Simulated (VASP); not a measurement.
VASP inputs for LaScN2 (ordered alloy on wurtzite lattice)

INCAR

```
PREC = Accurate
NELM = 120
ISIF = 2
EDIFF = 1E-7
NSW = 0
ISMEAR = 0
LREAL = .FALSE.
ENCUT = 520
GGA = PS
IBRION = -1
LCHARG = .FALSE.
SIGMA = 0.01
NBANDS = 24
LASPH = .TRUE.
LWAVE = .FALSE.
```

KPOINTS

```
KPOINTS created by Atomic Simulation Environment
0
Gamma
12 12 4
0 0 0
```

KPOINTS_OPT

```
special points
6
Reciprocal
0.0000000000 0.0000000000 0.0000000000 1
0.5000000000 0.0000000000 0.0000000000 1
0.3333333333 0.3333333333 0.0000000000 1
0.0000000000 0.0000000000 0.5000000000 1
0.5000000000 0.0000000000 0.5000000000 1
0.3333333333 0.3333333333 0.5000000000 1
```

POSCAR

```
Sc La N
 1.0000000000000000
     3.8198637321903384   -0.0000000000000000   -0.0000000000000000
    -1.9099318660951692    3.3080990310716700    0.0000000000000000
    -0.0000000000000000    0.0000000000000000    5.7195678505055847
 Sc  La  N
   1   1   2
Cartesian
 -0.0000000000000002  2.2053993540477799 -0.0222648193911794
  1.9099318660951685  1.1026996770238899  2.7253437415549278
 -0.0000000000000002  2.2053993540477799  2.0148491257231993
  1.9099318660951685  1.1026996770238899  5.2913156904978234
```

VASP ran with the recommended PBE PAW datasets (32 valence electrons in the cell).

**Question.** Predict the results.

**Answer.** gap between bands v and c 1.92 eV; least direct gap 2.25 eV; pressure -2.6 GPa; largest force 0.08 eV/Å.

Band v is the last that the valence electrons fill when counted band by band, and c is the next. Levels in eV from the top of v:

```tsv
point	v−1	v	c	c+1
Γ	-1.02	-0.33	1.92	3.48
M	-0.20	0.00	2.41	3.08
K	-0.70	-0.05	2.43	2.49
A	-1.14	-1.14	2.81	3.99
L	-0.23	-0.04	3.25	3.43
H	-0.44	-0.27	2.79	3.02
```

Cost: the PBEsol single point behind this (4 atoms in its input) took 70 s of wall time on one MPI rank of Intel Xeon 6975P-C. Command: `mpirun -np 1 vasp_std`. The host was shared with other jobs, which can slow a run.
